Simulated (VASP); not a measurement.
# LiTeO3 (Pm-3m) in VASP: a series of runs

Runs on LiTeO3. Level: LDA. Tasks: single point.

Everything below comes from runs of VASP 6.6.1. Logs are shortened: lines on timing, memory, paths and dates and some standing lists are left out, and cuts for length are marked.

## Step 1: The crystal as given

The structure is cubic, space group Pm-3m (No. 221). The conventional cell has a = 3.985 Å, b = 3.985 Å, c = 3.985 Å, α = 90.00°, β = 90.00°, γ = 90.00°. Li (site symmetry m-3m) has 12 O at 2.82 Å as nearest neighbours. Te (site symmetry m-3m) is surrounded by 6 O at 1.99 Å. O (site symmetry 4/mmm) has 2 Te at 1.99 Å as nearest neighbours.

The cell was built by a generator and needn't be a form met in nature.

## Step 2: Single point, LDA

The input, INCAR:

```
PREC     = Accurate       # precision mode
ENCUT    = 520            # plane-wave cutoff, eV
EDIFF    = 1E-7           # SCF threshold, eV
ISMEAR   = -1             # smearing method
SIGMA    = 0.1            # smearing width, eV
LREAL    = False          # projectors in reciprocal space
LASPH    = True           # aspherical terms in the spheres
NELM     = 60             # most SCF steps
ALGO     = Normal         # electronic algorithm
ISIF     = 2              # what is computed and relaxed
LWAVE    = False          # write WAVECAR
LCHARG   = False          # write CHGCAR
NBANDS   = 22             # bands
```

The input, KPOINTS:

```
regular mesh
0
Gamma
  5 5 5
```

The input, POSCAR:

```
LiTeO3
1.0
    3.9848096530      0.0000000000      0.0000000000
    0.0000000000      3.9848096530      0.0000000000
    0.0000000000      0.0000000000      3.9848096530
Li Te O
1 1 3
Direct
    0.0000000000      0.0000000000      0.0000000000
    0.5000000000      0.5000000000      0.5000000000
    0.5000000000      0.5000000000      0.0000000000
    0.0000000000      0.5000000000      0.5000000000
    0.5000000000      0.0000000000      0.5000000000
```

Potentials or basis: VASP PAW LDA potentials, release 64 (Li_sv, Te, O).

Command:

```console
cat potpaw_LDA.64/Li_sv/POTCAR potpaw_LDA.64/Te/POTCAR potpaw_LDA.64/O/POTCAR > POTCAR
mpirun -np 1 vasp_std > vasp.out
```

OUTCAR:

```text
PREC = Accurate
   ENCUT = 520
   EDIFF = 1E-7
   ISMEAR = -1
   LREAL = False
   LASPH = True
   NELM = 60
   ISIF = 2

 ion  position               nearest neighbor table
   1  0.000  0.000  0.000-
   2  0.500  0.500  0.500-   3 1.99   4 1.99   5 1.99   3 1.99   5 1.99   4 1.99
   3  0.500  0.500  0.000-   2 1.99   2 1.99
   4  0.000  0.500  0.500-   2 1.99   2 1.99
   5  0.500  0.000  0.500-   2 1.99   2 1.99

  LATTYP: Found a simple cubic cell.
 ALAT       =     3.9848096530

  Lattice vectors:

 A1 = (   3.9848096530,   0.0000000000,   0.0000000000)
 A2 = (   0.0000000000,   3.9848096530,   0.0000000000)
 A3 = (   0.0000000000,   0.0000000000,   3.9848096530)

Analysis of symmetry for initial positions (statically):
=====================================================================
 Subroutine PRICEL returns:
 Original cell was already a primitive cell.

 Routine SETGRP: Setting up the symmetry group for a
 simple cubic supercell.

 Subroutine GETGRP returns: Found 48 space group operations
 (whereof 48 operations were pure point group operations)
 out of a pool of 48 trial point group operations.

The static configuration has the point symmetry O_h .

Analysis of symmetry for dynamics (positions and initial velocities):
=====================================================================
 Subroutine PRICEL returns:
 Original cell was already a primitive cell.

 Routine SETGRP: Setting up the symmetry group for a
 simple cubic supercell.

 Subroutine GETGRP returns: Found 48 space group operations
 (whereof 48 operations were pure point group operations)
 out of a pool of 48 trial point group operations.

The dynamic configuration has the point symmetry O_h .

 Subroutine INISYM returns: Found 48 space group operations
 (whereof 48 operations are pure point group operations),
 and found     1 'primitive' translations

----------------------------------------------------------------------------------------

                                     Primitive cell

  volume of cell :      63.2736

  direct lattice vectors                    reciprocal lattice vectors
     3.984809653  0.000000000  0.000000000     0.250953016  0.000000000  0.000000000
     0.000000000  3.984809653  0.000000000     0.000000000  0.250953016  0.000000000
     0.000000000  0.000000000  3.984809653     0.000000000  0.000000000  0.250953016

  length of vectors
     3.984809653  3.984809653  3.984809653     0.250953016  0.250953016  0.250953016

  position of ions in fractional coordinates (direct lattice)
     0.000000000  0.000000000  0.000000000
     0.500000000  0.500000000  0.500000000
     0.500000000  0.500000000  0.000000000
     0.000000000  0.500000000  0.500000000
     0.500000000  0.000000000  0.500000000

  ion indices of the primitive-cell ions
   primitive index   ion index
                 1           1
                 2           2
                 3           3
                 4           4
                 5           5

----------------------------------------------------------------------------------------

 KPOINTS: regular mesh

Automatic generation of k-mesh.
 Grid dimensions read from file:
 generate k-points for:    5    5    5

 Generating k-lattice:

  Cartesian coordinates                     Fractional coordinates (reciprocal lattice)
     0.050190603  0.000000000  0.000000000     0.200000000  0.000000000  0.000000000
     0.000000000  0.050190603  0.000000000     0.000000000  0.200000000  0.000000000
     0.000000000  0.000000000  0.050190603     0.000000000  0.000000000  0.200000000

  Length of vectors
     0.050190603  0.050190603  0.050190603

  Shift w.r.t. Gamma in fractional coordinates (k-lattice)
     0.000000000  0.000000000  0.000000000

 Subroutine IBZKPT returns following result:
 ===========================================

 Found     10 irreducible k-points:

 Following reciprocal coordinates:
            Coordinates               Weight
  0.000000  0.000000  0.000000      1.000000
  0.200000  0.000000  0.000000      6.000000
  0.400000  0.000000  0.000000      6.000000
  0.200000  0.200000  0.000000     12.000000
  0.400000  0.200000  0.000000     24.000000
  0.400000  0.400000  0.000000     12.000000
  0.200000  0.200000  0.200000      8.000000
  0.400000  0.200000  0.200000     24.000000
  0.400000  0.400000  0.200000     24.000000
  0.400000  0.400000  0.400000      8.000000
   k-points           NKPTS =     10   k-points in BZ     NKDIM =     10   number of bands    NBANDS=     22
   number of dos      NEDOS =    301   number of ions     NIONS =      5
   total plane-waves  NPLWV =  27000
   dimension x,y,z NGX =    30 NGY =   30 NGZ =   30
   dimension x,y,z NGXF=    60 NGYF=   60 NGZF=   60
   ions per type =               1   1   3
   NGX,Y,Z   is equivalent  to a cutoff of  12.52, 12.52, 12.52 a.u.
   NGXF,Y,Z  is equivalent  to a cutoff of  25.03, 25.03, 25.03 a.u.
 SYSTEM =  unknown system
   PREC   = accura    normal or accurate (medium, high low for compatibility)
   ISTART =      0    job   : 0-new  1-cont  2-samecut
   ICHARG =      2    charge: 1-file 2-atom 10-const
   ISPIN  =      1    spin polarized calculation?
   LNONCOLLINEAR =      F non collinear calculations
   LSORBIT =      F    spin-orbit coupling
   LASPH  =      T    aspherical Exc in radial PAW
   ENCUT  =  520.0 eV  38.22 Ry    6.18 a.u.   7.41  7.41  7.41*2*pi/ulx,y,z
   NELM   =     60;   NELMIN=  2; NELMDL= -5     # of ELM steps
   EDIFF  = 0.1E-06   stopping-criterion for ELM
   LREAL  =      F    real-space projection
   EDIFFG = 0.1E-05   stopping-criterion for IOM
   NSW    =      0    number of steps for IOM
   IBRION =     -1    ionic relax: 0-MD 1-quasi-New 2-CG
   NFREE  =      0    steps in history (QN), initial steepest desc. (CG)
   ISIF   =      2    stress and relaxation
   ISYM   =      2    0-nonsym 1-usesym 2-fastsym
   POTIM  = 0.5000    time-step for ionic-motion
   TEBEG  =    0.0;   TEEND  =   0.0 temperature during run
   PSTRESS=    0.0 pullay stress
   NELECT =      27.0000    total number of electrons
   NUPDOWN=      -1.0000    fix difference up-down
   EMIN   =  10.00;   EMAX   =-10.00  energy-range for DOS
   EFERMI =   0.00;   METHOD = LEGACY
   ISMEAR =    -1;   SIGMA  =   0.10  broadening in eV -4-tet -1-fermi 0-gaus
   EFERMI_NEDOS =   21; number of points for ismear=-14 and -15
   IALGO  =     38    algorithm
   IMIX   =      4    mixing-type and parameters
     AMIX     =   0.40;   BMIX     =  1.00
     AMIX_MAG =   1.60;   BMIX_MAG =  1.00
  volume/ion in A,a.u.               =      12.65        85.40
  Fermi-wavevector in a.u.,A,eV,Ry     =   1.232504  2.329096 20.668165  1.519067
  Thomas-Fermi vector in A             =   2.367272
   LORBIT       =      0    0 simple, 1 ext, 2 COOP (PROOUT), +10 PAW based schemes
   GGA     = CA    functional components
   LHFCALC =     F    Hartree Fock is set to
   AEXX    =    0.0000 exact exchange contribution
   IVDW    =     0    specifies the selected vdW correction
   LEPSILON=     F    determine dielectric tensor
   LRPA    =     F    only Hartree local field effects (RPA)
 non-spin polarized calculation
  energy-cutoff  :      520.00
  volume of cell :       63.27
 maximum number of plane-waves:      1743
 NGX is ok and might be reduce to    30
   NGX = 15   NGY = 15   NGZ = 15

 number of electron      26.9999971 magnetization

 Free energy of the ion-electron system (eV)
  ---------------------------------------------------
  ext. energy  EPLUGINS =         0.00000000
  ---------------------------------------------------
  free energy    TOTEN  =       -28.70029969 eV

  energy without entropy =      -28.65846308  energy(sigma->0) =      -28.67938138

 E-fermi :   5.3638     XC(G=0): -10.2128

 val. band max:        5.1891932582   @ k =   0.4000   0.2000   0.0000
 cond. band min:       5.4132951687   @ k =   0.4000   0.2000   0.2000
 fundamental gap:      0.2241019105
 Fermi energy:         5.3637522223

 k-point     1 :       0.0000    0.0000    0.0000
  band No.  band energies     occupation
      1     -40.6633      2.00000
      2     -16.0052      2.00000
      3     -12.4014      2.00000
      4     -12.4014      2.00000
      5      -3.7844      2.00000
      6      -3.7844      2.00000
[... 14 lines left out ...]
     21      14.7325      0.00000
     22      14.7340      0.00000

 k-point     2 :       0.2000    0.0000    0.0000
  band No.  band energies     occupation
      1     -40.6632      2.00000
      2     -15.8131      2.00000
      3     -12.7818      2.00000
      4     -12.3936      2.00000
      5      -4.2325      2.00000
      6      -3.6918      2.00000
[... 14 lines left out ...]
     21      14.0625      0.00000
     22      14.8525      0.00000

 k-point     3 :       0.4000    0.0000    0.0000
  band No.  band energies     occupation
      1     -40.6630      2.00000
      2     -15.3685      2.00000
      3     -13.5176      2.00000
      4     -12.3813      2.00000
      5      -4.6337      2.00000
      6      -3.5314      2.00000
[... 14 lines left out ...]
     21      13.4513      0.00000
     22      15.2817      0.00000
[... 126 lines left out ...]
 k-point     9 :       0.4000    0.4000    0.2000
  band No.  band energies     occupation
      1     -40.6627      2.00000
      2     -14.4480      2.00000
      3     -13.5247      2.00000
      4     -13.3362      2.00000
      5      -8.0981      2.00000
      6      -1.6534      2.00000
[... 14 lines left out ...]
     21      13.0461      0.00000
     22      17.5482      0.00000

 k-point    10 :       0.4000    0.4000    0.4000
  band No.  band energies     occupation
      1     -40.6626      2.00000
      2     -14.0001      2.00000
      3     -13.5002      2.00000
      4     -13.5002      2.00000
      5      -9.3849      2.00000
      6       0.0504      2.00000
[... 14 lines left out ...]
     21      13.1175      0.00000
     22      18.6053      0.00000

------------------------ aborting loop because EDIFF is reached ----------------------------------------

  FORCE on cell =-STRESS in cart. coord.  units (eV):
  Direction    XX          YY          ZZ          XY          YZ          ZX
  --------------------------------------------------------------------------------------
  -------------------------------------------------------------------------------------
  Total       -0.0212277     -0.0212277     -0.0212277     -0.0000000      0.0000000     -0.0000000
  in kB       -0.5375155     -0.5375155     -0.5375155     -0.0000000      0.0000000     -0.0000000
  external PRESSURE =      -0.5375155 kB  Pullay stress =       0.0000000 kB

 VOLUME and BASIS-vectors are now :
 -----------------------------------------------------------------------------
  energy-cutoff  :      520.00
  volume of cell :       63.27
      direct lattice vectors                 reciprocal lattice vectors
     3.984809653  0.000000000  0.000000000     0.250953016  0.000000000  0.000000000
     0.000000000  3.984809653  0.000000000     0.000000000  0.250953016  0.000000000
     0.000000000  0.000000000  3.984809653     0.000000000  0.000000000  0.250953016

 POSITION                                       TOTAL-FORCE (eV/Angst)
 -----------------------------------------------------------------------------------
      0.00000      0.00000      0.00000         0.000000      0.000000      0.000000
      1.99240      1.99240      1.99240         0.000000      0.000000      0.000000
      1.99240      1.99240      0.00000         0.000000      0.000000      0.000000
      0.00000      1.99240      1.99240         0.000000      0.000000      0.000000
      1.99240      0.00000      1.99240         0.000000      0.000000      0.000000
 -----------------------------------------------------------------------------------
    total drift:                                0.000000      0.000000     -0.000000

  FREE ENERGIE OF THE ION-ELECTRON SYSTEM (eV)
  ---------------------------------------------------
  free  energy   TOTEN  =       -28.7002996867 eV

  energy  without entropy=      -28.6584630754  energy(sigma->0) =      -28.67938138
```

It took 7.9 s on 1 thread of Intel Xeon 6975P-C (Granite Rapids), shared host; peak memory 0.14 GiB.

What came out:

* Free energy: -28.7003 eV
* Band gap on the k mesh: none (metal or under the smearing width)

Caveat: the cutoff is under 1.25 times the usual one of these potentials, so pressure, stress and relaxed cells hold a basis-set (Pulay) error; an odd number of electrons without spin polarisation forces a metal; a magnetic or distorted state may lie lower.

## Step 3: Single point, LDA

This run uses another cell than the first one, of 12.40 Å³/atom, 0.980 times its volume.

The input, INCAR:

```
SYSTEM = LiTeO3
ALGO = Normal
EDIFF = 1E-6
ENCUT = 520
ISIF = 2
ISMEAR = -1
LASPH = .True.
LCHARG = .False.
LREAL = .False.
LWAVE = .False.
NBANDS = 22
NELM = 60
PREC = Accurate
SIGMA = 0.1
```

The input, KPOINTS:

```
k-points
0
Gamma
  5 5 5
  0 0 0
```

POSCAR: that of step 2 with these lines changed.

```diff
@@ -2,5 +2,5 @@
 1.0
-    3.9848096530      0.0000000000      0.0000000000
-    0.0000000000      3.9848096530      0.0000000000
-    0.0000000000      0.0000000000      3.9848096530
+    3.9580651582      0.0000000000      0.0000000000
+    0.0000000000      3.9580651582      0.0000000000
+    0.0000000000      0.0000000000      3.9580651582
 Li Te O
```

Potentials or basis: VASP PAW LDA potentials, release 64 (Li_sv, Te, O).

Command:

```console
cat potpaw_LDA.64/Li_sv/POTCAR potpaw_LDA.64/Te/POTCAR potpaw_LDA.64/O/POTCAR > POTCAR
mpirun -np 1 vasp_std > vasp.out
```

Run time: 7.3 s. Hardware: 1 thread of Intel Xeon 6975P-C (Granite Rapids), shared host; peak memory 0.15 GiB.

Results (log left out):

```yaml
Free_energy: -28.6860 eV
Band_gap_on_the_k_mesh: none (metal or under the smearing width)
```

Levels at points of the mesh, in eV from the Fermi level:
```
           k point  band 10  band 11  band 12  band 13  band 14  band 15  band 16  band 17  band 18  band 19
(0.00, 0.00, 0.00)    -3.46    -3.46    -3.16    -3.16    -3.16     2.60     8.52     8.52     8.52     9.15
```

Caveat: the cutoff is under 1.25 times the usual one of these potentials, so pressure, stress and relaxed cells hold a basis-set (Pulay) error; an odd number of electrons without spin polarisation forces a metal; a magnetic or distorted state may lie lower. The run has no spin-orbit coupling, so splittings on Te are missing.

## Step 4: Single point, LDA

The input, INCAR:

```
SYSTEM = LiTeO3
  PREC = Accurate
  ENCUT = 520
  EDIFF = 1E-6
  ISMEAR = -1
  SIGMA = 0.1
  LREAL = .FALSE.
  LASPH = .TRUE.
  NELM = 60
  ALGO = Normal
  ISIF = 2
  LWAVE = .FALSE.
  LCHARG = .FALSE.
  NBANDS = 22
```

The input, KPOINTS:

```
regular mesh
0
G
  5 5 5
  0 0 0
```

POSCAR: that of step 3 with these lines changed.

```diff
@@ -2,5 +2,5 @@
 1.0
-    3.9580651582      0.0000000000      0.0000000000
-    0.0000000000      3.9580651582      0.0000000000
-    0.0000000000      0.0000000000      3.9580651582
+    3.9848096530      0.0000000000      0.0000000000
+    0.0000000000      3.9848096530      0.0000000000
+    0.0000000000      0.0000000000      3.9848096530
 Li Te O
```

Command:

```console
cat potpaw_LDA.64/Li_sv/POTCAR potpaw_LDA.64/Te/POTCAR potpaw_LDA.64/O/POTCAR > POTCAR
mpirun -np 1 vasp_std > vasp.out
```

Run time: 8.6 s. Hardware: 1 thread of Intel Xeon 6975P-C (Granite Rapids), shared host; peak memory 0.14 GiB.

Results (log left out):

- Free energy: -28.7003 eV
- Band gap on the k mesh: none (metal or under the smearing width)

Levels at points of the mesh, in eV from the Fermi level:
| k point | band 10 | band 11 | band 12 | band 13 | band 14 | band 15 | band 16 | band 17 | band 18 | band 19 |
| --- | --- | --- | --- | --- | --- | --- | --- | --- | --- | --- |
| (0.00, 0.00, 0.00) | -3.21 | -3.21 | -2.91 | -2.91 | -2.91 | 2.77 | 8.57 | 8.57 | 8.57 | 9.28 |

Caveat: the cutoff is under 1.25 times the usual one of these potentials, so pressure, stress and relaxed cells hold a basis-set (Pulay) error; an odd number of electrons without spin polarisation forces a metal; a magnetic or distorted state may lie lower. Spin-orbit coupling is left out, which matters for the levels of Te.
